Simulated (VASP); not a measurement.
Write the native input for VASP 6.6.1 that does the following.

- Task: single point
- Functional: PBE
- Potentials or basis: VASP PAW PBE potentials, release 64 (Cd, Si, N)
- Cutoff: 520 eV
- k mesh: 10 × 10 × 10
- Occupations: fermi-dirac, width 0.02 eV
- Spin: no spin polarisation
- Dipole correction: no
- Further INCAR settings: ALGO = Fast; EDIFF = 1e-06; NBANDS = 21

The structure of CdSiN2 lies in POSCAR:

```
CdSiN2
1.0
    1.5639065629      0.9029218751      5.7250019138
   -1.5639065629      0.9029218751      5.7250019138
    0.0000000000     -1.8058437501      5.7250019138
Cd Si N
1 1 2
Direct
    0.9967035431     -0.0032964569     -0.0032964569
    0.4923137606      0.4923137606      0.4923137606
    0.3979882780      0.3979882780      0.3979882780
    0.8629944183      0.8629944183      0.8629944183
```

The cell was built by a generator and needn't be a form met in nature.

One way to write it, as run:

INCAR

```
SYSTEM = CdSiN2
PREC     = Accurate       ! precision mode
ENCUT    = 520            ! plane-wave cutoff, eV
EDIFF    = 1E-6           ! SCF threshold, eV
ISMEAR   = -1             ! smearing method
SIGMA    = 0.02           ! smearing width, eV
LREAL    = .FALSE.        ! projectors in reciprocal space
LASPH    = .TRUE.         ! aspherical terms in the spheres
NELM     = 100            ! most SCF steps
ALGO     = Fast           ! electronic algorithm
ISIF     = 2              ! what is computed and relaxed
LWAVE    = .FALSE.        ! write WAVECAR
LCHARG   = .FALSE.        ! write CHGCAR
GGA      = PE             ! functional
NBANDS   = 21             ! bands
```

KPOINTS

```
Automatic mesh
0
G
  10 10 10
  0 0 0
```

Potentials or basis: VASP PAW PBE potentials, release 64 (Cd, Si, N).

Command:

```sh
$ cat potpaw_PBE.64/Cd/POTCAR potpaw_PBE.64/Si/POTCAR potpaw_PBE.64/N/POTCAR > POTCAR
$ mpirun -np 1 vasp_std > vasp.out
```

Results of the run:

```json
{"Pressure": "5.7 GPa", "Largest force": "0.359 eV/Å", "Band gap on the k mesh": "none (metal or under the smearing width)"}
```

Run time: 4.2 min on 1 thread of Intel(R) Xeon(R) 6975P-C (Granite Rapids), with other jobs on the host, peak memory 0.38 GiB.
